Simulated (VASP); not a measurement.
Output of a VASP run:

### OSZICAR
```
...
       N       E                     dE             d eps       ncg     rms          rms(c)
DAV:   1    -0.161119304249E+02   -0.85635E-03   -0.11505E-02   480   0.699E-01    0.369E-02
DAV:   2    -0.161118832048E+02    0.47220E-04   -0.64752E-04   464   0.161E-01    0.207E-02
DAV:   3    -0.161118484872E+02    0.34718E-04   -0.78662E-05   508   0.515E-02    0.632E-03
DAV:   4    -0.161118465566E+02    0.19306E-05   -0.12191E-05   452   0.214E-02    0.211E-03
DAV:   5    -0.161118463766E+02    0.18002E-06   -0.11691E-06   512   0.641E-03    0.836E-04
DAV:   6    -0.161118463892E+02   -0.12648E-07   -0.60831E-08   256   0.165E-03
   2 F= -.16111846E+02 E0= -.16111763E+02  d E =-.772266E-03
       N       E                     dE             d eps       ncg     rms          rms(c)
DAV:   1    -0.161125777357E+02   -0.73136E-03   -0.32192E-02   480   0.117E+00    0.616E-02
DAV:   2    -0.161124440275E+02    0.13371E-03   -0.18092E-03   460   0.270E-01    0.346E-02
DAV:   3    -0.161123472625E+02    0.96765E-04   -0.21977E-04   504   0.861E-02    0.106E-02
DAV:   4    -0.161123419032E+02    0.53593E-05   -0.34152E-05   452   0.359E-02    0.350E-03
DAV:   5    -0.161123414401E+02    0.46311E-06   -0.33199E-06   508   0.108E-02    0.138E-03
DAV:   6    -0.161123414668E+02   -0.26742E-07   -0.18322E-07   328   0.279E-03
   3 F= -.16112341E+02 E0= -.16112272E+02  d E =-.126734E-02
       N       E                     dE             d eps       ncg     rms          rms(c)
DAV:   1    -0.161126164879E+02   -0.27505E-03   -0.32409E-03   420   0.380E-01    0.162E-02
DAV:   2    -0.161126143616E+02    0.21263E-05   -0.94650E-05   488   0.641E-02    0.898E-03
DAV:   3    -0.161126091690E+02    0.51926E-05   -0.10739E-05   500   0.186E-02    0.185E-03
DAV:   4    -0.161126090998E+02    0.69227E-07   -0.10327E-06   496   0.607E-03    0.936E-04
DAV:   5    -0.161126090955E+02    0.43082E-08   -0.21092E-08   248   0.101E-03
   4 F= -.16112609E+02 E0= -.16112534E+02  d E =-.267629E-03
       N       E                     dE             d eps       ncg     rms          rms(c)
DAV:   1    -0.161127261420E+02   -0.11704E-03   -0.50806E-03   424   0.476E-01    0.204E-02
DAV:   2    -0.161127230567E+02    0.30853E-05   -0.14823E-04   488   0.803E-02    0.112E-02
DAV:   3    -0.161127150890E+02    0.79678E-05   -0.16730E-05   504   0.233E-02    0.230E-03
DAV:   4    -0.161127150014E+02    0.87621E-07   -0.16110E-06   496   0.758E-03    0.118E-03
DAV:   5    -0.161127149980E+02    0.34048E-08   -0.32538E-08   248   0.125E-03
   5 F= -.16112715E+02 E0= -.16112633E+02  d E =-.373531E-03
       N       E                     dE             d eps       ncg     rms          rms(c)
DAV:   1    -0.161127162524E+02   -0.12510E-05   -0.30848E-05   428   0.371E-02    0.161E-03
DAV:   2    -0.161127162683E+02   -0.15942E-07   -0.90592E-07   480   0.626E-03
   6 F= -.16112716E+02 E0= -.16112634E+02  d E =-.374802E-03
       N       E                     dE             d eps       ncg     rms          rms(c)
DAV:   1    -0.161127490442E+02   -0.32792E-04   -0.47018E-04   452   0.141E-01    0.763E-03
DAV:   2    -0.161127479913E+02    0.10529E-05   -0.21115E-05   492   0.301E-02    0.434E-03
DAV:   3    -0.161127464869E+02    0.15044E-05   -0.36872E-06   492   0.107E-02    0.679E-04
DAV:   4    -0.161127465100E+02   -0.23094E-07   -0.29316E-07   380   0.320E-03
   7 F= -.16112747E+02 E0= -.16112668E+02  d E =-.302416E-04
```

OUTCAR:
```
------------------------ aborting loop because EDIFF is reached ----------------------------------------
  FORCE on cell =-STRESS in cart. coord.  units (eV):
  Direction    XX          YY          ZZ          XY          YZ          ZX
  --------------------------------------------------------------------------------------
  Total        1.1641609      1.1641610      1.1820576      0.0000000      0.0000000      0.0000000
  in kB       14.9009695     14.9009710     15.1300425      0.0000000      0.0000000      0.0000000
  external PRESSURE =      14.9773276 kB  Pullay stress =       0.0000000 kB
  volume of cell :      125.17
      direct lattice vectors                 reciprocal lattice vectors
     2.255406542 -3.906478911 -0.000000000     0.221689523 -0.127992499  0.000000000
     2.255406542  3.906478911  0.000000000     0.221689523  0.127992499 -0.000000000
    -0.000000000  0.000000000  7.103440499    -0.000000000 -0.000000000  0.140776853
 POSITION                                       TOTAL-FORCE (eV/Angst)
 -----------------------------------------------------------------------------------
      0.00000      0.00000      7.10344         0.000000      0.000000     -0.000000
      2.25541      1.30216      4.49158         0.000000     -0.000000     -0.004405
      2.25541     -1.30216      2.61186         0.000000      0.000000      0.004405
      2.25541      1.30216      1.57910         0.000000     -0.000000      0.005986
      2.25541     -1.30216      5.52434        -0.000000     -0.000000     -0.005986
 -----------------------------------------------------------------------------------
    total drift:                               -0.000000     -0.000000     -0.000000
  FREE ENERGIE OF THE ION-ELECTRON SYSTEM (eV)
  ---------------------------------------------------
  free  energy   TOTEN  =       -16.1127465100 eV

  energy  without entropy=      -16.1125886721  energy(sigma->0) =      -16.11266759

 reached required accuracy - stopping structural energy minimisation
```
(Selected blocks of OUTCAR.)

File POSCAR:
```
Mg3Sb2
1
    2.2585677271    -3.9119542131     0.0000000000
    2.2585677271     3.9119542131     0.0000000000
    0.0000000000     0.0000000000     7.0835699312
Mg Sb
3 2
Direct
  0.0000000000   0.0000000000   1.0000000000
  0.3333330000   0.6666670000   0.6339901148
  0.6666670000   0.3333330000   0.3660098852
  0.3333330000   0.6666670000   0.2241337230
  0.6666670000   0.3333330000   0.7758662770
```

Q: Write an INCAR and KPOINTS that could have produced this output.

A: This is not unique; one that fits is the input of the run itself, PBEsol GGA, plane waves, VASP's PBE PAW potentials (set 64).

### INCAR
```
# general
SYSTEM  = Mg3Sb2
PREC    = Accurate
ENCUT   = 520
LREAL   = .False.
LASPH   = .True.

# electronic loop
EDIFF   = 1E-7
NELM    = 100
ALGO    = Normal
LMAXMIX = 4

# smearing
ISMEAR  = 0
SIGMA   = 0.05

# functional
GGA     = PS

# ions
IBRION  = 2
NSW     = 30
ISIF    = 4
EDIFFG  = -0.01

# output
LWAVE   = .False.
LCHARG  = .False.
```

KPOINTS:
```
K-points
0
Gamma
  6 6 3
0 0 0
```

POTCAR, in this order: Mg Sb (PBE.64 set). Program: vasp_std.

The compound is Mg3Sb2 in the a-la2o3 structure. This cell is one point of a volume scan, at 0.97 of the reference volume. Symmetry was kept, so distortions that lower it aren't found.
